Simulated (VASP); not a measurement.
Computed with Hartree-Fock, VASP's PBE PAW potentials (set 64) (plane waves; VASP).

The input files of a VASP run:

### KPOINTS_OPT
```
named points and PBE's band edges
8
Reciprocal
  0.000000   0.000000   0.000000 1 ! GAMMA
  0.500000   0.000000   0.500000 1 ! X
  0.500000   0.500000   0.500000 1 ! L
  0.500000   0.250000   0.750000 1 ! W
  0.375000   0.375000   0.750000 1 ! K
  0.625000   0.250000   0.625000 1 ! U
  0.035710   0.035710   0.035710 1 ! near an edge
  0.508930   0.017860   0.508930 1 ! near an edge
```

File KPOINTS:
```
Automatic mesh
0
Gamma
6 6 6
0 0 0
```

File POSCAR:
```
EuS
1
    0.0000000000     2.9380081753     2.9380081753
    2.9380081753     0.0000000000     2.9380081753
    2.9380081753     2.9380081753     0.0000000000
Eu S
1 1
Direct
  0.0000000000   0.0000000000   0.0000000000
  0.5000000000   0.5000000000   0.5000000000
```

INCAR:
```
! general
SYSTEM   = EuS
PREC     = Accurate
ENCUT    = 520   ! plane-wave cut-off (eV)
LREAL    = .FALSE.   ! projection in real space or not
LASPH    = .TRUE.   ! aspherical one-centre terms
ISYM     = 3

! electronic loop
EDIFF    = 1E-6   ! SCF stop (eV)
NELM     = 60
ALGO     = Normal   ! blocked Davidson
LMAXMIX  = 6

! smearing
ISMEAR   = 0   ! Gaussian
SIGMA    = 0.05   ! width (eV)

! functional
GGA      = PE   ! PBE
AGGAC    = 0.0
ALDAC    = 0.0
LHFCALC  = .TRUE.
AEXX     = 1.0
HFRCUT   = -1
PRECFOCK = Fast

! ions
ISIF     = 2   ! forces and stress, cell fixed

! output
LWAVE    = .FALSE.
LCHARG   = .FALSE.
```

POTCAR, in this order: Eu_2 S (PBE.64 set). Program: vasp_std. Read from the step before: WAVECAR.

The 4f electrons are frozen in the core of the lanthanide potential, so 4f levels, which can set the real gap, and their magnetism are missing.

Task: Predict the energy per atom (σ→0), pressure, band gap (over the mesh, the named points and PBE's band edges).

Result: 
The energy per atom (σ→0) is -8.210 eV/atom and the band gap (over the mesh, the named points and PBE's band edges) is 8.82 eV. The pressure is 3.90 GPa.

**OSZICAR**
```
...
DAV:   8    -0.164203173666E+02    0.33360E-04   -0.22306E-04   531   0.116E-01    0.179E-01
DAV:   9    -0.164202649468E+02    0.52420E-04   -0.52986E-05   525   0.642E-02    0.753E-02
DAV:  10    -0.164202479159E+02    0.17031E-04   -0.48834E-05   427   0.499E-02    0.324E-02
DAV:  11    -0.164202518414E+02   -0.39255E-05   -0.34844E-05   421   0.396E-02    0.308E-02
DAV:  12    -0.164202556460E+02   -0.38046E-05   -0.11873E-05   507   0.229E-02    0.343E-02
DAV:  13    -0.164202554747E+02    0.17134E-06   -0.82590E-07   263   0.800E-03
   1 F= -.16420255E+02 E0= -.16420255E+02  d E =-.162366E-18
       N       E                     dE             ncg
```

The compound is EuS in the rock salt structure. Its cell was relaxed first with PBE, not with Hartree-Fock, so a pressure remains.
